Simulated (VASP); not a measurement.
An input for the unnamed code (written as the equivalent of a VASP run, and not itself run):

Unnamed-code input:
```yaml
crystal:
  lattice:
    - [4.0935600, 0.0000000, 0.0000000]
    - [-2.0467800, 3.5451270, 0.0000000]
    - [0.0000000, 0.0000000, 6.7541200]
  atoms:
    - { symbol: Mg, position: [0.0000000, 0.0000000, 0.0000000] }
    - { symbol: Al, position: [0.6666670, 0.3333330, 0.3675900] }
    - { symbol: Al, position: [0.3333330, 0.6666670, 0.6324100] }
    - { symbol: Ge, position: [0.6666670, 0.3333330, 0.7569500] }
    - { symbol: Ge, position: [0.3333330, 0.6666670, 0.2430500] }
kpoints:
  mp_grid: { grid: [8, 8, 4] }
hamiltonian:
  xc: pbe
  pseudopotentials: { kind: paw }
magnetization: { noncollinear: true, spin_orbit: true }
scf:
  occupations: { method: methfessel_paxton, width: 0.1 }
  max_iter: 100
output: { forces: true, stress: true, eigenvalues: true }
```

### Question
Translate this input to VASP (INCAR, KPOINTS, POSCAR, choice of POTCAR).

### Answer
One answer among several that fit: 
### KPOINTS
```
Automatic mesh
0
Gamma
8 8 4
0 0 0
```

### INCAR
```
ALGO  =  Normal
EDIFF  =  1E-6
ENCUT  =  400
GGA  =  PE
GGA_COMPAT  =  .False.
ISIF  =  2
ISMEAR  =  1
LASPH  =  .True.
LCHARG  =  .False.
LMAXMIX  =  4
LREAL  =  .False.
LSORBIT  =  .True.
LWAVE  =  .False.
MAGMOM  =  15*0
NELM  =  100
PREC  =  Accurate
SIGMA  =  0.1
SYSTEM  =  Mg(AlGe)2
```

### POSCAR
```
Mg(AlGe)2
1
    4.0935600000     0.0000000000     0.0000000000
   -2.0467800000     3.5451270000     0.0000000000
    0.0000000000     0.0000000000     6.7541200000
Mg Al Ge
1 2 2
Direct
  0.0000000000   0.0000000000   0.0000000000
  0.6666670000   0.3333330000   0.3675900000
  0.3333330000   0.6666670000   0.6324100000
  0.6666670000   0.3333330000   0.7569500000
  0.3333330000   0.6666670000   0.2430500000
```

POTCAR, in this order: Mg Al Ge_d (PBE.64 set). Program: vasp_ncl.

What does not carry over: each code has its own PAW files, so the cut-off isn't converted (ENCUT is set for VASP's; basis.ecutwfc is left out, and the unnamed code then takes the one that its files recommend); the unnamed code stops its SCF on the density residual and VASP on the energy change (EDIFF).

The structure comes from a computed database's Al2MgGe2 entry (P-3m1); how it stands against other phases isn't given here. The cell was not relaxed at this level. The run is one of a series of settings (GGA_COMPAT = .FALSE., LSORBIT = .TRUE., MAGMOM = 0 0 0 0 0 0 0 0 0 0 0 0 0 0 0, program vasp_ncl against the base run), some of them coarse on purpose.
